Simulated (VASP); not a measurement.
# AgF (F-43m) in VASP: notebook

The runs below take AgF through single point, with PBE.

All numbers are computed with VASP 6.6.1; they aren't measurements. Logs are shortened: lines on timing, memory, paths and dates and some standing lists are left out, and cuts for length are marked.

## 1. The cell of the first run

It takes space group F-43m (No. 216, cubic). The conventional cell has a = 5.521 Å, b = 5.521 Å, c = 5.521 Å, α = 90.00°, β = 90.00°, γ = 90.00°. Ag (site symmetry -43m) has 4 F at 2.39 Å within 3.2 Å. F (site symmetry -43m) has 4 Ag at 2.39 Å within 3.2 Å.

## 2. Single point, PBE (21.04 Å³/atom)

Input file INCAR:

```
SYSTEM = AgF
PREC = Accurate ; ENCUT = 600
EDIFF = 1E-6 ; ISMEAR = -1
SIGMA = 0.02 ; LREAL = .False.
LASPH = .True. ; NELM = 120
ALGO = Normal ; ISIF = 2
LWAVE = .False. ; LCHARG = .False.
GGA = PE ; NBANDS = 16
GGA_COMPAT = .False.
```

Input file KPOINTS:

```
Automatic mesh
0
Gamma
  6 6 6
  0 0 0
```

Input file POSCAR:

```
AgF
1.0
    0.0000000000      2.7605012863      2.7605012863
    2.7605012863      0.0000000000      2.7605012863
    2.7605012863      2.7605012863      0.0000000000
Ag F
1 1
Direct
    0.0000000000      0.0000000000      0.0000000000
    0.2500000000      0.2500000000      0.2500000000
```

Potentials or basis: VASP PAW PBE potentials, release 64 (Ag, F).

Launch:

```bash
cat potpaw_PBE.64/Ag/POTCAR potpaw_PBE.64/F/POTCAR > POTCAR
mpirun -np 1 vasp_std > vasp.out
```

OUTCAR:

```text
SYSTEM = AgF
   PREC = Accurate
   ENCUT = 600
   EDIFF = 1E-6
   ISMEAR = -1
   LREAL = .False.
   LASPH = .True.
   NELM = 120
   ISIF = 2
   GGA = PE

 ion  position               nearest neighbor table
   1  0.000  0.000  0.000-   2 2.39   2 2.39   2 2.39   2 2.39
   2  0.250  0.250  0.250-   1 2.39   1 2.39   1 2.39   1 2.39

  LATTYP: Found a face centered cubic cell.
 ALAT       =     5.5210025726

  Lattice vectors:

 A1 = (   0.0000000000,   2.7605012863,   2.7605012863)
 A2 = (   2.7605012863,   0.0000000000,   2.7605012863)
 A3 = (   2.7605012863,   2.7605012863,   0.0000000000)

Analysis of symmetry for initial positions (statically):
=====================================================================
 Subroutine PRICEL returns:
 Original cell was already a primitive cell.

 Routine SETGRP: Setting up the symmetry group for a
 face centered cubic supercell.

 Subroutine GETGRP returns: Found 24 space group operations
 (whereof 24 operations were pure point group operations)
 out of a pool of 48 trial point group operations.

The static configuration has the point symmetry T_d .

Analysis of symmetry for dynamics (positions and initial velocities):
=====================================================================
 Subroutine PRICEL returns:
 Original cell was already a primitive cell.

 Routine SETGRP: Setting up the symmetry group for a
 face centered cubic supercell.

 Subroutine GETGRP returns: Found 24 space group operations
 (whereof 24 operations were pure point group operations)
 out of a pool of 48 trial point group operations.

The dynamic configuration has the point symmetry T_d .

 Subroutine INISYM returns: Found 24 space group operations
 (whereof 24 operations are pure point group operations),
 and found     1 'primitive' translations

----------------------------------------------------------------------------------------

                                     Primitive cell

  volume of cell :      42.0721

  direct lattice vectors                    reciprocal lattice vectors
     0.000000000  2.760501286  2.760501286    -0.181126523  0.181126523  0.181126523
     2.760501286  0.000000000  2.760501286     0.181126523 -0.181126523  0.181126523
     2.760501286  2.760501286  0.000000000     0.181126523  0.181126523 -0.181126523

  length of vectors
     3.903938358  3.903938358  3.903938358     0.313720341  0.313720341  0.313720341

  position of ions in fractional coordinates (direct lattice)
     0.000000000  0.000000000  0.000000000
     0.250000000  0.250000000  0.250000000

  ion indices of the primitive-cell ions
   primitive index   ion index
                 1           1
                 2           2

----------------------------------------------------------------------------------------

 KPOINTS: Automatic mesh

Automatic generation of k-mesh.
 Grid dimensions read from file:
 generate k-points for:    6    6    6

 Generating k-lattice:

  Cartesian coordinates                     Fractional coordinates (reciprocal lattice)
    -0.030187754  0.030187754  0.030187754     0.166666667  0.000000000  0.000000000
     0.030187754 -0.030187754  0.030187754     0.000000000  0.166666667  0.000000000
     0.030187754  0.030187754 -0.030187754     0.000000000  0.000000000  0.166666667

  Length of vectors
     0.052286723  0.052286723  0.052286723

  Shift w.r.t. Gamma in fractional coordinates (k-lattice)
     0.000000000  0.000000000  0.000000000

 Subroutine IBZKPT returns following result:
 ===========================================

 Found     16 irreducible k-points:

 Following reciprocal coordinates:
            Coordinates               Weight
  0.000000  0.000000  0.000000      1.000000
  0.166667  0.000000  0.000000      8.000000
  0.333333  0.000000  0.000000      8.000000
  0.500000  0.000000  0.000000      4.000000
  0.166667  0.166667  0.000000      6.000000
  0.333333  0.166667  0.000000     24.000000
[... 8 lines left out ...]
 -0.333333  0.333333  0.166667     24.000000
 -0.333333  0.500000  0.166667     12.000000
   k-points           NKPTS =     16   k-points in BZ     NKDIM =     16   number of bands    NBANDS=     16
   number of dos      NEDOS =    301   number of ions     NIONS =      2
   total plane-waves  NPLWV =  32768
   dimension x,y,z NGX =    32 NGY =   32 NGZ =   32
   dimension x,y,z NGXF=    64 NGYF=   64 NGZF=   64
   ions per type =               1   1
   NGX,Y,Z   is equivalent  to a cutoff of  13.63, 13.63, 13.63 a.u.
   NGXF,Y,Z  is equivalent  to a cutoff of  27.25, 27.25, 27.25 a.u.
 SYSTEM =  AgF
   PREC   = accura    normal or accurate (medium, high low for compatibility)
   ISTART =      0    job   : 0-new  1-cont  2-samecut
   ICHARG =      2    charge: 1-file 2-atom 10-const
   ISPIN  =      1    spin polarized calculation?
   LNONCOLLINEAR =      F non collinear calculations
   LSORBIT =      F    spin-orbit coupling
   LASPH  =      T    aspherical Exc in radial PAW
   ENCUT  =  600.0 eV  44.10 Ry    6.64 a.u.   7.80  7.80  7.80*2*pi/ulx,y,z
   NELM   =    120;   NELMIN=  2; NELMDL= -5     # of ELM steps
   EDIFF  = 0.1E-05   stopping-criterion for ELM
   LREAL  =      F    real-space projection
   EDIFFG = 0.1E-04   stopping-criterion for IOM
   NSW    =      0    number of steps for IOM
   IBRION =     -1    ionic relax: 0-MD 1-quasi-New 2-CG
   NFREE  =      0    steps in history (QN), initial steepest desc. (CG)
   ISIF   =      2    stress and relaxation
   ISYM   =      2    0-nonsym 1-usesym 2-fastsym
   POTIM  = 0.5000    time-step for ionic-motion
   TEBEG  =    0.0;   TEEND  =   0.0 temperature during run
   PSTRESS=    0.0 pullay stress
   NELECT =      18.0000    total number of electrons
   NUPDOWN=      -1.0000    fix difference up-down
   EMIN   =  10.00;   EMAX   =-10.00  energy-range for DOS
   EFERMI =   0.00;   METHOD = LEGACY
   ISMEAR =    -1;   SIGMA  =   0.02  broadening in eV -4-tet -1-fermi 0-gaus
   EFERMI_NEDOS =   21; number of points for ismear=-14 and -15
   IALGO  =     38    algorithm
   IMIX   =      4    mixing-type and parameters
     AMIX     =   0.40;   BMIX     =  1.00
     AMIX_MAG =   1.60;   BMIX_MAG =  1.00
  volume/ion in A,a.u.               =      21.04       141.96
  Fermi-wavevector in a.u.,A,eV,Ry     =   1.233581  2.331130 20.704290  1.521722
  Thomas-Fermi vector in A             =   2.368306
   LORBIT       =      0    0 simple, 1 ext, 2 COOP (PROOUT), +10 PAW based schemes
   GGA     = PE    functional components
   LHFCALC =     F    Hartree Fock is set to
   AEXX    =    0.0000 exact exchange contribution
   IVDW    =     0    specifies the selected vdW correction
   LEPSILON=     F    determine dielectric tensor
   LRPA    =     F    only Hartree local field effects (RPA)
 non-spin polarized calculation
  energy-cutoff  :      600.00
  volume of cell :       42.07
 maximum number of plane-waves:      1420
   NGX = 15   NGY = 15   NGZ = 15

 number of electron      18.0000002 magnetization

 Free energy of the ion-electron system (eV)
  ---------------------------------------------------
  ext. energy  EPLUGINS =         0.00000000
  ---------------------------------------------------
  free energy    TOTEN  =        -6.29698323 eV

  energy without entropy =       -6.29698119  energy(sigma->0) =       -6.29698221

 E-fermi :   0.5726     XC(G=0):  -8.5645

 val. band max:        0.3936408871   @ k =   0.0000   0.0000   0.0000
 cond. band min:       0.7219702277   @ k =   0.0000   0.0000   0.0000
 fundamental gap:      0.3283293406
 Fermi energy:         0.5726074036

 k-point     1 :       0.0000    0.0000    0.0000
  band No.  band energies     occupation
      1     -21.0053      2.00000
      2      -3.3421      2.00000
      3      -3.3421      2.00000
      4      -3.3421      2.00000
      5      -0.8126      2.00000
      6      -0.8126      2.00000
[... 8 lines left out ...]
     15      17.6990      0.00000
     16      17.6990      0.00000

 k-point     2 :       0.1667    0.0000    0.0000
  band No.  band energies     occupation
      1     -20.9941      2.00000
      2      -3.3958      2.00000
      3      -3.2966      2.00000
      4      -3.2966      2.00000
      5      -0.8224      2.00000
      6      -0.8224      2.00000
[... 8 lines left out ...]
     15      17.3437      0.00000
     16      17.3437      0.00000

 k-point     3 :       0.3333    0.0000    0.0000
  band No.  band energies     occupation
      1     -20.9720      2.00000
      2      -3.3858      2.00000
      3      -3.2120      2.00000
      4      -3.2120      2.00000
      5      -0.7899      2.00000
      6      -0.7899      2.00000
[... 8 lines left out ...]
     15      17.1284      0.00000
     16      17.1284      0.00000

 k-point     4 :       0.5000    0.0000    0.0000
  band No.  band energies     occupation
      1     -20.9610      2.00000
      2      -3.3191      2.00000
      3      -3.1739      2.00000
      4      -3.1739      2.00000
      5      -0.8239      2.00000
      6      -0.7342      2.00000
[... 8 lines left out ...]
     15      17.1764      0.00000
     16      17.1764      0.00000

 k-point     5 :       0.1667    0.1667    0.0000
  band No.  band energies     occupation
      1     -20.9905      2.00000
      2      -3.4545      2.00000
      3      -3.2555      2.00000
      4      -3.2555      2.00000
      5      -0.8978      2.00000
      6      -0.7725      2.00000
[... 8 lines left out ...]
     15      18.5723      0.00000
     16      19.3418      0.00000

 k-point     6 :       0.3333    0.1667    0.0000
  band No.  band energies     occupation
      1     -20.9721      2.00000
      2      -3.4602      2.00000
      3      -3.1780      2.00000
      4      -3.1619      2.00000
      5      -0.9207      2.00000
      6      -0.7348      2.00000
[... 8 lines left out ...]
     15      17.9671      0.00000
     16      19.0600      0.00000

 k-point     7 :       0.5000    0.1667    0.0000
  band No.  band energies     occupation
      1     -20.9576      2.00000
      2      -3.3262      2.00000
      3      -3.1500      2.00000
      4      -3.1149      2.00000
      5      -0.8318      2.00000
      6      -0.7428      2.00000
[... 8 lines left out ...]
     15      18.1549      0.00000
     16      18.2991      0.00000

 k-point     8 :      -0.3333    0.1667    0.0000
  band No.  band energies     occupation
      1     -20.9612      2.00000
      2      -3.2952      2.00000
      3      -3.2010      2.00000
      4      -3.1546      2.00000
      5      -0.8235      2.00000
      6      -0.7698      2.00000
[... 8 lines left out ...]
     15      17.2715      0.00000
     16      18.2556      0.00000

 k-point     9 :      -0.1667    0.1667    0.0000
  band No.  band energies     occupation
      1     -20.9794      2.00000
      2      -3.4076      2.00000
      3      -3.2433      2.00000
      4      -3.2293      2.00000
      5      -0.8703      2.00000
      6      -0.7733      2.00000
[... 8 lines left out ...]
     15      16.3262      0.00000
     16      18.3312      0.00000

 k-point    10 :       0.3333    0.3333    0.0000
  band No.  band energies     occupation
      1     -20.9613      2.00000
      2      -3.5508      2.00000
      3      -3.0476      2.00000
      4      -3.0476      2.00000
      5      -1.0201      2.00000
      6      -0.6912      2.00000
[... 8 lines left out ...]
     15      16.8555      0.00000
     16      20.9616      0.00000

 k-point    11 :       0.5000    0.3333    0.0000
  band No.  band energies     occupation
      1     -20.9505      2.00000
      2      -3.4742      2.00000
      3      -2.9879      2.00000
      4      -2.9864      2.00000
      5      -0.9497      2.00000
      6      -0.6884      2.00000
[... 8 lines left out ...]
     15      17.3373      0.00000
     16      20.4616      0.00000

 k-point    12 :      -0.3333    0.3333    0.0000
  band No.  band energies     occupation
      1     -20.9505      2.00000
      2      -3.3208      2.00000
      3      -3.0647      2.00000
      4      -3.0450      2.00000
      5      -0.9440      2.00000
      6      -0.7763      2.00000
[... 8 lines left out ...]
     15      19.2587      0.00000
     16      19.4650      0.00000

 k-point    13 :       0.5000    0.5000    0.0000
  band No.  band energies     occupation
      1     -20.9470      2.00000
      2      -3.5507      2.00000
      3      -2.9192      2.00000
      4      -2.9192      2.00000
      5      -0.9869      2.00000
      6      -0.6500      2.00000
[... 8 lines left out ...]
     15      16.0943      0.00000
     16      21.2230      0.00000

 k-point    14 :       0.5000    0.3333    0.1667
  band No.  band energies     occupation
      1     -20.9577      2.00000
      2      -3.3959      2.00000
      3      -3.1379      2.00000
      4      -3.0493      2.00000
      5      -0.9022      2.00000
      6      -0.7405      2.00000
[... 8 lines left out ...]
     15      17.9753      0.00000
     16      18.3749      0.00000

 k-point    15 :      -0.3333    0.3333    0.1667
  band No.  band energies     occupation
      1     -20.9505      2.00000
      2      -3.2857      2.00000
      3      -3.1644      2.00000
      4      -2.9831      2.00000
      5      -0.9007      2.00000
      6      -0.7630      2.00000
[... 8 lines left out ...]
     15      17.5038      0.00000
     16      19.5873      0.00000

 k-point    16 :      -0.3333    0.5000    0.1667
  band No.  band energies     occupation
      1     -20.9470      2.00000
      2      -3.3989      2.00000
      3      -3.0462      2.00000
      4      -2.9142      2.00000
      5      -0.8549      2.00000
      6      -0.8202      2.00000
[... 8 lines left out ...]
     15      17.8157      0.00000
     16      19.3515      0.00000

------------------------ aborting loop because EDIFF is reached ----------------------------------------

  FORCE on cell =-STRESS in cart. coord.  units (eV):
  Direction    XX          YY          ZZ          XY          YZ          ZX
  --------------------------------------------------------------------------------------
  -------------------------------------------------------------------------------------
  Total       -0.3485969     -0.3485969     -0.3485969      0.0000000      0.0000000      0.0000000
  in kB      -13.2751763    -13.2751763    -13.2751763      0.0000000      0.0000000      0.0000000
  external PRESSURE =     -13.2751763 kB  Pullay stress =       0.0000000 kB

 VOLUME and BASIS-vectors are now :
 -----------------------------------------------------------------------------
  energy-cutoff  :      600.00
  volume of cell :       42.07
      direct lattice vectors                 reciprocal lattice vectors
     0.000000000  2.760501286  2.760501286    -0.181126523  0.181126523  0.181126523
     2.760501286  0.000000000  2.760501286     0.181126523 -0.181126523  0.181126523
     2.760501286  2.760501286  0.000000000     0.181126523  0.181126523 -0.181126523

 POSITION                                       TOTAL-FORCE (eV/Angst)
 -----------------------------------------------------------------------------------
      0.00000      0.00000      0.00000        -0.000000     -0.000000     -0.000000
      1.38025      1.38025      1.38025         0.000000      0.000000      0.000000
 -----------------------------------------------------------------------------------
    total drift:                               -0.000000     -0.000000     -0.000000

  FREE ENERGIE OF THE ION-ELECTRON SYSTEM (eV)
  ---------------------------------------------------
  free  energy   TOTEN  =        -6.2969832335 eV

  energy  without entropy=       -6.2969811926  energy(sigma->0) =       -6.29698221
```

Wall time 11 s (1 thread of Intel Xeon (Emerald Rapids), shared host); peak memory 0.18 GiB.

Results:

```
Free energy            : -6.2970 eV
Pressure               : -1.3 GPa
Band gap on the k mesh : 0.33 eV
```

Caveat: the structure was generated, so it needn't be the stable form of AgF; semilocal functionals underestimate gaps, and a narrow one can read as zero.

## 3. Single point, PBE (19.81 Å³/atom)

This run uses another cell than the first one, of 19.81 Å³/atom.

Input file INCAR:

```
ALGO     = Normal         # electronic algorithm
EDIFF    = 1E-6           # SCF threshold, eV
ENCUT    = 600            # plane-wave cutoff, eV
GGA      = PE             # functional
GGA_COMPAT= False        
ISIF     = 2              # what is computed and relaxed
ISMEAR   = -1             # smearing method
LASPH    = True           # aspherical terms in the spheres
LCHARG   = False          # write CHGCAR
LREAL    = False          # projectors in reciprocal space
LWAVE    = False          # write WAVECAR
NBANDS   = 16             # bands
NELM     = 120            # most SCF steps
PREC     = Accurate       # precision mode
SIGMA    = 0.02           # smearing width, eV
```

Input file KPOINTS:

```
k-points
0
Gamma
  6 6 6
```

Input file POSCAR:

```
AgF
1.0
    0.0000000000      2.7058234547      2.7058234547
    2.7058234547      0.0000000000      2.7058234547
    2.7058234547      2.7058234547      0.0000000000
Ag F
1 1
Direct
    0.0000000000      0.0000000000      0.0000000000
    0.2500000000      0.2500000000      0.2500000000
```

Potentials or basis: VASP PAW PBE potentials, release 64 (Ag, F).

Launch:

```bash
cat potpaw_PBE.64/Ag/POTCAR potpaw_PBE.64/F/POTCAR > POTCAR
mpirun -np 1 vasp_std > vasp.out
```

It took 10 s on 1 thread of Intel Xeon 8481C, shared host; peak memory 0.18 GiB.

Results (log left out):

* Free energy: -6.2968 eV
* Pressure: 1.0 GPa
* Band gap on the k mesh: 0.15 eV

Levels at points of the mesh, in eV from the valence-band top:
| k point | band 6 | band 7 | band 8 | band 9 | band 10 | band 11 | band 12 | band 13 |
| --- | --- | --- | --- | --- | --- | --- | --- | --- |
| (0.00, 0.00, 0.00) | -1.31 | 0.00 | 0.00 | 0.00 | 0.15 | 12.88 | 12.88 | 12.88 |
| (0.50, 0.00, 0.00) | -1.22 | -1.22 | -0.34 | -0.34 | 4.43 | 5.56 | 12.51 | 12.51 |
| (0.50, 0.50, 0.00) | -1.12 | -1.07 | -0.68 | -0.68 | 5.70 | 6.30 | 11.04 | 11.06 |

Caveat: the structure was generated, so it needn't be the stable form of AgF; semilocal functionals underestimate gaps, and a narrow one can read as zero.
